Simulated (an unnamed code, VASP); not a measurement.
# Cross-check of SiC (wurtzite SiC, size series) between VASP and the unnamed code

Wanted: the spread between two codes on one cell, functional and k mesh. Of the first pair: The structure shown is the start of the unnamed-code relaxation below; VASP solves that cell, so the two are compared at the walk's first step.

Method: plane waves, with VASP 6.6.1 beside it; PBE, in the unnamed code.

### Step 1. Set-up

The cell holds 72 atoms: 36 Si and 36 C. Cell: a = 9.228 Å, b = 9.228 Å, c = 10.096 Å, α = 90.0°, β = 90.0°, γ = 120.0°. It derives from SiC (wurtzite), repeated 3×3×2. As first built, before any earlier steps moved the atoms or strained the cell (in the runner's words): wurtzite SiC (a = 3.076 A, c = 5.048 A), 3 x 3 x 2 conventional cells; ideal positions.

### Step 2. The unnamed code: relaxation, PBE

The unnamed code runs on its default PAW (the set named soft_2) files.

The two programs are compared at the cell with which this relaxation starts, whose forces are those of its first step.

input.yaml reads:

```yaml
crystal:
  lattice:
    - [9.228, 0.0, 0.0]
    - [-4.614, 7.99168, 0.0]
    - [0.0, 0.0, 10.096]
  atoms:
    - { symbol: Si, position: [0.0, 0.0, 0.0] }
    - { symbol: C, position: [0.11111, 0.22222, 0.0625] }
    - { symbol: Si, position: [0.11111, 0.22222, 0.25] }
    - { symbol: C, position: [0.0, 0.0, 0.3125] }
    - { symbol: Si, position: [0.0, 0.0, 0.5] }
    - { symbol: C, position: [0.11111, 0.22222, 0.5625] }
    - { symbol: Si, position: [0.11111, 0.22222, 0.75] }
    - { symbol: C, position: [0.0, 0.0, 0.8125] }
    - { symbol: Si, position: [0.0, 0.33333, 0.0] }
    - { symbol: C, position: [0.11111, 0.55556, 0.0625] }
    - { symbol: Si, position: [0.11111, 0.55556, 0.25] }
    - { symbol: C, position: [0.0, 0.33333, 0.3125] }
    - { symbol: Si, position: [0.0, 0.33333, 0.5] }
    - { symbol: C, position: [0.11111, 0.55556, 0.5625] }
    - { symbol: Si, position: [0.11111, 0.55556, 0.75] }
    - { symbol: C, position: [0.0, 0.33333, 0.8125] }
    - { symbol: Si, position: [0.0, 0.66667, 0.0] }
    - { symbol: C, position: [0.11111, 0.88889, 0.0625] }
    - { symbol: Si, position: [0.11111, 0.88889, 0.25] }
    - { symbol: C, position: [0.0, 0.66667, 0.3125] }
    - { symbol: Si, position: [0.0, 0.66667, 0.5] }
    - { symbol: C, position: [0.11111, 0.88889, 0.5625] }
    - { symbol: Si, position: [0.11111, 0.88889, 0.75] }
    - { symbol: C, position: [0.0, 0.66667, 0.8125] }
    - { symbol: Si, position: [0.33333, 0.0, 0.0] }
    - { symbol: C, position: [0.44444, 0.22222, 0.0625] }
    - { symbol: Si, position: [0.44444, 0.22222, 0.25] }
    - { symbol: C, position: [0.33333, 0.0, 0.3125] }
    - { symbol: Si, position: [0.33333, 0.0, 0.5] }
    - { symbol: C, position: [0.44444, 0.22222, 0.5625] }
    - { symbol: Si, position: [0.44444, 0.22222, 0.75] }
    - { symbol: C, position: [0.33333, 0.0, 0.8125] }
    - { symbol: Si, position: [0.33333, 0.33333, 0.0] }
    - { symbol: C, position: [0.44444, 0.55556, 0.0625] }
    - { symbol: Si, position: [0.44444, 0.55556, 0.25] }
    - { symbol: C, position: [0.33333, 0.33333, 0.3125] }
    - { symbol: Si, position: [0.33333, 0.33333, 0.5] }
    - { symbol: C, position: [0.44444, 0.55556, 0.5625] }
    - { symbol: Si, position: [0.44444, 0.55556, 0.75] }
    - { symbol: C, position: [0.33333, 0.33333, 0.8125] }
    - { symbol: Si, position: [0.33333, 0.66667, 0.0] }
    - { symbol: C, position: [0.44444, 0.88889, 0.0625] }
    - { symbol: Si, position: [0.44444, 0.88889, 0.25] }
    - { symbol: C, position: [0.33333, 0.66667, 0.3125] }
    - { symbol: Si, position: [0.33333, 0.66667, 0.5] }
    - { symbol: C, position: [0.44444, 0.88889, 0.5625] }
    - { symbol: Si, position: [0.44444, 0.88889, 0.75] }
    - { symbol: C, position: [0.33333, 0.66667, 0.8125] }
    - { symbol: Si, position: [0.66667, 0.0, 0.0] }
    - { symbol: C, position: [0.77778, 0.22222, 0.0625] }
    - { symbol: Si, position: [0.77778, 0.22222, 0.25] }
    - { symbol: C, position: [0.66667, 0.0, 0.3125] }
    - { symbol: Si, position: [0.66667, 0.0, 0.5] }
    - { symbol: C, position: [0.77778, 0.22222, 0.5625] }
    - { symbol: Si, position: [0.77778, 0.22222, 0.75] }
    - { symbol: C, position: [0.66667, 0.0, 0.8125] }
    - { symbol: Si, position: [0.66667, 0.33333, 0.0] }
    - { symbol: C, position: [0.77778, 0.55556, 0.0625] }
    - { symbol: Si, position: [0.77778, 0.55556, 0.25] }
    - { symbol: C, position: [0.66667, 0.33333, 0.3125] }
    - { symbol: Si, position: [0.66667, 0.33333, 0.5] }
    - { symbol: C, position: [0.77778, 0.55556, 0.5625] }
    - { symbol: Si, position: [0.77778, 0.55556, 0.75] }
    - { symbol: C, position: [0.66667, 0.33333, 0.8125] }
    - { symbol: Si, position: [0.66667, 0.66667, 0.0] }
    - { symbol: C, position: [0.77778, 0.88889, 0.0625] }
    - { symbol: Si, position: [0.77778, 0.88889, 0.25] }
    - { symbol: C, position: [0.66667, 0.66667, 0.3125] }
    - { symbol: Si, position: [0.66667, 0.66667, 0.5] }
    - { symbol: C, position: [0.77778, 0.88889, 0.5625] }
    - { symbol: Si, position: [0.77778, 0.88889, 0.75] }
    - { symbol: C, position: [0.66667, 0.66667, 0.8125] }
kpoints:
  mp_grid: { grid: [1, 1, 1] }
hamiltonian:
  xc: pbe
scf:
  occupations: { method: fermi_dirac, width: 0.025 }
output:
  forces: true
relax:
  f_tol: 0.05
  max_steps: 150
  cell: {}
```

Launch:

```console
$ dft run input.yaml --threads 4 --pin off --max-ram 8192MiB --backend cpu --events-out ev --progress --plain --runs-dir out
```

Numbers of over 12 decimals in the logs are rounded to 6 here.

The program printed:

```text
Warning: the atoms were moved onto the symmetric positions of the space group found under crystal.symmetry.tolerance 1.0e-5 (fractional; no operation is sought that the atoms, as they stand in a round, miss by more than twice it, and no atom is moved by as much as it), and the run uses the moved positions. Before a round's move an operation carried an atom to 1.08e-4 Å from where it should land, the largest such dist [...]
[...]
atom  34  C     -0.00000000    -0.00000000    -0.00000059
  atom  35  Si    -0.00000000    -0.00000000    -0.00000031
  atom  36  C     -0.00000000    -0.00000000    -0.00000059
  atom  37  Si    -0.00000000    -0.00000000    -0.00000031
  atom  38  C     -0.00000000    -0.00000000    -0.00000059
  atom  39  Si    -0.00000000    -0.00000000    -0.00000031
  atom  40  C     -0.00000000    -0.00000000    -0.00000059
  atom  41  Si    -0.00000000    -0.00000000    -0.00000031
  atom  42  C     -0.00000000    -0.00000000    -0.00000059
  atom  43  Si    -0.00000000    -0.00000000    -0.00000031
  atom  44  C     -0.00000000    -0.00000000    -0.00000059
  atom  45  Si    -0.00000000    -0.00000000    -0.00000031
  atom  46  C     -0.00000000    -0.00000000    -0.00000059
  atom  47  Si    -0.00000000    -0.00000000    -0.00000031
  atom  48  C     -0.00000000    -0.00000000    -0.00000059
  atom  49  Si    -0.00000000    -0.00000000    -0.00000031
  atom  50  C     -0.00000000    -0.00000000    -0.00000059
  atom  51  Si    -0.00000000    -0.00000000    -0.00000031
  atom  52  C     -0.00000000    -0.00000000    -0.00000059
  atom  53  Si    -0.00000000    -0.00000000    -0.00000031
  atom  54  C     -0.00000000    -0.00000000    -0.00000059
  atom  55  Si    -0.00000000    -0.00000000    -0.00000031
  atom  56  C     -0.00000000    -0.00000000    -0.00000059
  atom  57  Si    -0.00000000    -0.00000000    -0.00000031
[...]
atom  65  Si    -0.00000000    -0.00000000    -0.00000031
  atom  66  C     -0.00000000    -0.00000000    -0.00000059
  atom  67  Si    -0.00000000    -0.00000000    -0.00000031
  atom  68  C     -0.00000000    -0.00000000    -0.00000059
  atom  69  Si    -0.00000000    -0.00000000    -0.00000031
  atom  70  C     -0.00000000    -0.00000000    -0.00000059
  atom  71  Si    -0.00000000    -0.00000000    -0.00000031
  atom  72  C     -0.00000000    -0.00000000    -0.00000059
  max |Σ_I F_I| component: 3.22e-5 eV/Å
--- Stress (GPa, compression-positive) ---
        0.000241       0.000000       0.000000
        0.000000       0.000241       0.000000
        0.000000       0.000000       0.000980
  P = ⅓ Tr σ = 0.0005 GPa (0.005 kbar)
--- Relaxed structure (6 steps of the walk, 6 accepted, 2 SCFs on fresh bases) ---
  F+E_penalty+E_count = -31928.62313362 eV   max|allowed force component| = 1.416e-7 eV/Å   (the final SCF, on the basis selected at the relaxed cell)
  cell:  # Å, volume = 758.7023 Å³
    - [9.311082, 0, 0]
    - [-4.655541, 8.063634, 1.4646110044743608e-18]
    - [0, 1.8502630806902e-18, 10.105095]
  atoms:
    - { symbol: Si, position: [-3.774454755994043e-17, -1.8991044625953348e-17, 0.000849962] }
    - { symbol: C, position: [0.111111, 0.222222, 0.061650] }
    - { symbol: Si, position: [0.111111, 0.222222, 0.250850] }
    - { symbol: C, position: [-3.7764416281281e-17, -1.9030782068634506e-17, 0.311650] }
    - { symbol: Si, position: [-3.7744547559940424e-17, -1.8991044625953345e-17, 0.500850] }
    - { symbol: C, position: [0.111111, 0.222222, 0.561650] }
    - { symbol: Si, position: [0.111111, 0.222222, 0.750850] }
    - { symbol: C, position: [-3.7764416281281006e-17, -1.903078206863451e-17, 0.811650] }
    - { symbol: Si, position: [-8.326682436211494e-17, 0.333333, 0.000849962] }
    - { symbol: C, position: [0.111111, 0.555556, 0.061650] }
    - { symbol: Si, position: [0.111111, 0.555556, 0.250850] }
    - { symbol: C, position: [-8.330248210156824e-17, 0.333333, 0.311650] }
    - { symbol: Si, position: [-8.332418879397047e-17, 0.333333, 0.500850] }
    - { symbol: C, position: [0.111111, 0.555556, 0.561650] }
    - { symbol: Si, position: [0.111111, 0.555556, 0.750850] }
    - { symbol: C, position: [-8.335984653342376e-17, 0.333333, 0.811650] }
    - { symbol: Si, position: [-1.1102239997774386e-16, 0.666667, 0.000849962] }
    - { symbol: C, position: [0.111111, 0.888889, 0.061650] }
    - { symbol: Si, position: [0.111111, 0.888889, 0.250850] }
    - { symbol: C, position: [-1.1105805771719715e-16, 0.666667, 0.311650] }
    - { symbol: Si, position: [-1.1107976440959938e-16, 0.666667, 0.500850] }
    - { symbol: C, position: [0.111111, 0.888889, 0.561650] }
    - { symbol: Si, position: [0.111111, 0.888889, 0.750850] }
    - { symbol: C, position: [-1.1111542214905267e-16, 0.666667, 0.811650] }
    - { symbol: Si, position: [0.333333, -1.8991044625953345e-17, 0.000849962] }
    - { symbol: C, position: [0.444444, 0.222222, 0.061650] }
    - { symbol: Si, position: [0.444444, 0.222222, 0.250850] }
    - { symbol: C, position: [0.333333, -1.903078206863451e-17, 0.311650] }
    - { symbol: Si, position: [0.333333, -1.8991044625953345e-17, 0.500850] }
    - { symbol: C, position: [0.444444, 0.222222, 0.561650] }
    - { symbol: Si, position: [0.444444, 0.222222, 0.750850] }
    - { symbol: C, position: [0.333333, -1.9030782068634506e-17, 0.811650] }
    - { symbol: Si, position: [0.333333, 0.333333, 0.000849962] }
    - { symbol: C, position: [0.444444, 0.555556, 0.061650] }
    - { symbol: Si, position: [0.444444, 0.555556, 0.250850] }
    - { symbol: C, position: [0.333333, 0.333333, 0.311650] }
    - { symbol: Si, position: [0.333333, 0.333333, 0.500850] }
    - { symbol: C, position: [0.444444, 0.555556, 0.561650] }
    - { symbol: Si, position: [0.444444, 0.555556, 0.750850] }
    - { symbol: C, position: [0.333333, 0.333333, 0.811650] }
    - { symbol: Si, position: [0.333333, 0.666667, 0.000849962] }
    - { symbol: C, position: [0.444444, 0.888889, 0.061650] }
    - { symbol: Si, position: [0.444444, 0.888889, 0.250850] }
    - { symbol: C, position: [0.333333, 0.666667, 0.311650] }
    - { symbol: Si, position: [0.333333, 0.666667, 0.500850] }
    - { symbol: C, position: [0.444444, 0.888889, 0.561650] }
    - { symbol: Si, position: [0.444444, 0.888889, 0.750850] }
    - { symbol: C, position: [0.333333, 0.666667, 0.811650] }
[...]
- { symbol: Si, position: [0.666667, 0.333333, 0.000849962] }
    - { symbol: C, position: [0.777778, 0.555556, 0.061650] }
    - { symbol: Si, position: [0.777778, 0.555556, 0.250850] }
    - { symbol: C, position: [0.666667, 0.333333, 0.311650] }
    - { symbol: Si, position: [0.666667, 0.333333, 0.500850] }
    - { symbol: C, position: [0.777778, 0.555556, 0.561650] }
    - { symbol: Si, position: [0.777778, 0.555556, 0.750850] }
    - { symbol: C, position: [0.666667, 0.333333, 0.811650] }
    - { symbol: Si, position: [0.666667, 0.666667, 0.000849962] }
    - { symbol: C, position: [0.777778, 0.888889, 0.061650] }
    - { symbol: Si, position: [0.777778, 0.888889, 0.250850] }
    - { symbol: C, position: [0.666667, 0.666667, 0.311650] }
    - { symbol: Si, position: [0.666667, 0.666667, 0.500850] }
    - { symbol: C, position: [0.777778, 0.888889, 0.561650] }
    - { symbol: Si, position: [0.777778, 0.888889, 0.750850] }
    - { symbol: C, position: [0.666667, 0.666667, 0.811650] }
```

Wall time 24 s (4 threads of Arm Neoverse V1, shared host); peak memory 0.8 GiB.

### Step 3. VASP: single point, PBE, start cell, pair 1

The same cell, functional, mesh and smearing now go to VASP, with its own data sets.

Lines of VASP's logs that name or quote its potential files are left out.

INCAR reads:

```
SYSTEM = SiC
PREC = Accurate
ENCUT = 520
EDIFF = 1E-06
NELM = 120
ISMEAR = -1
SIGMA = 0.025
LREAL = Auto
ALGO = Normal
GGA = PE
NBANDS = 200
LORBIT = 11
LWAVE = .FALSE.
LCHARG = .FALSE.
ISIF = 2
LASPH = .TRUE.
GGA_COMPAT = .FALSE.
EFERMI = MIDGAP
NCORE = 2
```

POSCAR reads:

```
SiC
1.0
    9.2279990000      0.0000000000      0.0000000000
   -4.6139990000      7.9916810000      0.0000000000
    0.0000000000      0.0000000000     10.0960000000
Si C
36 36
Direct
    0.0000000000      0.0000000000      0.0000000000
    0.1111092777      0.2222185795      0.2500000000
    0.0000000000      0.0000000000      0.5000000000
    0.1111092777      0.2222185795      0.7500000000
    0.0000003601      0.3333341258      0.0000000000
    0.1111096379      0.5555527054      0.2500000000
    0.0000003601      0.3333341258      0.5000000000
    0.1111096379      0.5555527054      0.7500000000
    0.0000007202      0.6666682516      0.0000000000
    0.1111099980      0.8888868312      0.2500000000
    0.0000007202      0.6666682516      0.5000000000
    0.1111099980      0.8888868312      0.7500000000
    0.3333333695      0.0000000000      0.0000000000
    0.4444426472      0.2222185795      0.2500000000
    0.3333333695      0.0000000000      0.5000000000
    0.4444426472      0.2222185795      0.7500000000
    0.3333337296      0.3333341258      0.0000000000
    0.4444430073      0.5555527054      0.2500000000
    0.3333337296      0.3333341258      0.5000000000
    0.4444430073      0.5555527054      0.7500000000
    0.3333340897      0.6666682516      0.0000000000
    0.4444433674      0.8888868312      0.2500000000
    0.3333340897      0.6666682516      0.5000000000
    0.4444433674      0.8888868312      0.7500000000
    0.6666667389      0.0000000000      0.0000000000
    0.7777760166      0.2222185795      0.2500000000
    0.6666667389      0.0000000000      0.5000000000
    0.7777760166      0.2222185795      0.7500000000
    0.6666670990      0.3333341258      0.0000000000
    0.7777763768      0.5555527054      0.2500000000
    0.6666670990      0.3333341258      0.5000000000
    0.7777763768      0.5555527054      0.7500000000
    0.6666674592      0.6666682516      0.0000000000
    0.7777767369      0.8888868312      0.2500000000
    0.6666674592      0.6666682516      0.5000000000
    0.7777767369      0.8888868312      0.7500000000
    0.1111092777      0.2222185795      0.0625000000
    0.0000000000      0.0000000000      0.3125000000
    0.1111092777      0.2222185795      0.5625000000
    0.0000000000      0.0000000000      0.8125000000
    0.1111096379      0.5555527054      0.0625000000
    0.0000003601      0.3333341258      0.3125000000
    0.1111096379      0.5555527054      0.5625000000
    0.0000003601      0.3333341258      0.8125000000
    0.1111099980      0.8888868312      0.0625000000
    0.0000007202      0.6666682516      0.3125000000
    0.1111099980      0.8888868312      0.5625000000
    0.0000007202      0.6666682516      0.8125000000
    0.4444426472      0.2222185795      0.0625000000
    0.3333333695      0.0000000000      0.3125000000
    0.4444426472      0.2222185795      0.5625000000
    0.3333333695      0.0000000000      0.8125000000
    0.4444430073      0.5555527054      0.0625000000
    0.3333337296      0.3333341258      0.3125000000
    0.4444430073      0.5555527054      0.5625000000
    0.3333337296      0.3333341258      0.8125000000
    0.4444433674      0.8888868312      0.0625000000
    0.3333340897      0.6666682516      0.3125000000
    0.4444433674      0.8888868312      0.5625000000
    0.3333340897      0.6666682516      0.8125000000
    0.7777760166      0.2222185795      0.0625000000
    0.6666667389      0.0000000000      0.3125000000
    0.7777760166      0.2222185795      0.5625000000
    0.6666667389      0.0000000000      0.8125000000
    0.7777763768      0.5555527054      0.0625000000
    0.6666670990      0.3333341258      0.3125000000
    0.7777763768      0.5555527054      0.5625000000
    0.6666670990      0.3333341258      0.8125000000
    0.7777767369      0.8888868312      0.0625000000
    0.6666674592      0.6666682516      0.3125000000
    0.7777767369      0.8888868312      0.5625000000
    0.6666674592      0.6666682516      0.8125000000
```

KPOINTS reads:

```
Automatic mesh
0
Gamma
1 1 1
0 0 0
```

The projector-augmented-wave data sets are Si and C (PBE family, release 64).

Launch:

```console
$ mpirun -np 8 vasp_gam
```

The program printed:

```text
[banner, memory and clock lines left out]
running    8 mpi-ranks, on    1 nodes
[...]
LDA part: xc-table for (Slater+PW92), standard interpolation
 POSCAR, INCAR and KPOINTS ok, starting setup
[...]
entering main loop
       N       E                     dE             d eps       ncg     rms          rms(c)
DAV:   1     0.167273094701E+04    0.16727E+04   -0.15091E+05   400   0.138E+03
DAV:   2    -0.427461107937E+03   -0.21002E+04   -0.19480E+04   520   0.276E+02
DAV:   3    -0.599748217125E+03   -0.17229E+03   -0.17033E+03   488   0.767E+01
DAV:   4    -0.603899669439E+03   -0.41515E+01   -0.41341E+01   488   0.130E+01
[...]
DAV:  12    -0.532776770841E+03   -0.14618E-04   -0.86872E-05   496   0.169E-02    0.147E-02
DAV:  13    -0.532776782873E+03   -0.12032E-04   -0.84010E-06   464   0.592E-03    0.113E-02
DAV:  14    -0.532776782144E+03    0.72860E-06   -0.16637E-07   288   0.965E-04
   1 F= -.53277678E+03 E0= -.53277678E+03  d E =-.570672E-18
```

OUTCAR, selected parts (step 3):

```text
 POSITION                                       TOTAL-FORCE (eV/Angst)
 -----------------------------------------------------------------------------------
      0.00000      0.00000      0.00000        -0.000000      0.000000      0.234916
     -0.00000      1.77590      2.52400        -0.000000     -0.000000      0.234916
      0.00000      0.00000      5.04800        -0.000000      0.000000      0.234916
     -0.00000      1.77590      7.57200        -0.000000     -0.000000      0.234916
     -1.53800      2.66390      0.00000        -0.000000      0.000000      0.234916
     -1.53800      4.43980      2.52400        -0.000000      0.000000      0.234916
     -1.53800      2.66390      5.04800        -0.000000     -0.000000      0.234916
     -1.53800      4.43980      7.57200        -0.000000     -0.000000      0.234916
     -3.07600      5.32780      0.00000        -0.000000     -0.000000      0.234916
     -3.07600      7.10370      2.52400        -0.000000     -0.000000      0.234916
     -3.07600      5.32780      5.04800        -0.000000     -0.000000      0.234916
     -3.07600      7.10370      7.57200        -0.000000      0.000000      0.234916
      3.07600      0.00000      0.00000        -0.000000      0.000000      0.234916
      3.07600      1.77590      2.52400        -0.000000     -0.000000      0.234916
[...]
-----------------------------------------------------------------------------------
    total drift:                                0.000632      0.093641     -0.017831

  FREE ENERGIE OF THE ION-ELECTRON SYSTEM (eV)
  ---------------------------------------------------
  free  energy   TOTEN  =      -532.7767821441 eV

  energy  without entropy=     -532.7767821441  energy(sigma->0) =     -532.77678214
```

The run ends at a pressure of 4.16 GPa, with forces up to 0.23 eV/Å.

### Step 4. Differences

Known differences besides the potentials themselves: the unnamed code takes its cutoff from its data sets, VASP runs at 520 eV. Total energies have different zeros and are not compared.

Forces on 7 of the 72 atoms, those with the largest forces and the largest differences (eV/Å; atoms numbered as in POSCAR):

```
atom      unnamed x, y, z         VASP x, y, z
 Si1  0.000, 0.000, 0.234  0.000, 0.000, 0.235
 Si2  0.000, 0.000, 0.234  0.000, 0.000, 0.235
 Si3  0.000, 0.000, 0.234  0.000, 0.000, 0.235
 Si4  0.000, 0.000, 0.234  0.000, 0.000, 0.235
 Si5  0.000, 0.000, 0.234  0.000, 0.000, 0.235
 Si6  0.000, 0.000, 0.234  0.000, 0.000, 0.235
 Si7  0.000, 0.000, 0.234  0.000, 0.000, 0.235
```

The forces differ by 0.4 meV/Å r.m.s., which is 0.3 % of the r.m.s. force of 0.136 eV/Å (both taken over all components).

### Step 5. The unnamed code: relaxation, PBE

This run makes the geometry at which the two programs are then compared. The cell compared in this pair holds 758.70 Å³, against 744.55 Å³ for the pair before.

The structure compared here is the end of the unnamed-code relaxation.

This is the run of step 2 again, met here at its other cell.

[end of part 1 of 2]

[Lines on the potential files, build, host, timing and source positions are cut from VASP's logs without a mark.]

[Logs are printed without paths, hosts, clocks, repeated set-up lines and the standing remarks that a program may print on its own settings, such as how far it seeks lower states.]

[Hosts, paths, dates, database ids (printed as entryN), source tags and the programs' standing remarks are cut or masked in the printed files.]

[VASP runs that did not converge can be left out without a line of their own.]
